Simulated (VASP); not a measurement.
# NbN (relaxed from the NiAs type structure, space group P6_3/mmc): computed properties

The numbers are results of r2SCAN meta-GGA, VASP's PBE PAW potentials (set 64) (plane waves; VASP 6.6.1), not measurements.

| Property | Result |
|---|---|
| space group | P6_3/mmc (194) |
| cell | a = b = 2.926 Å, c = 5.848 Å, α = β = 90.00°, γ = 120.00° |
| volume per atom | 10.84 Å³/atom |
| band gap (over mesh and band path) | none (metal, semimetal or under 0.01 eV) |
| density | 8.19 g/cm³ |

```
CELL_PARAMETERS angstrom
      2.92551     0.00000     0.00000
     -1.46276     2.53357     0.00000
      0.00000     0.00000     5.84812
ATOMIC_POSITIONS crystal
  Nb 0.00000 0.00000 0.00000
  Nb 0.00000 0.00000 0.50000
  N  0.33333 0.66667 0.25000
  N  0.66667 0.33333 0.75000
```

The structure was generated: NbN was put into the NiAs type type (P6_3/mmc), which need not be its known phase. It was relaxed first, which changed the volume by -31 %. Symmetry was kept, so distortions that lower it aren't found.
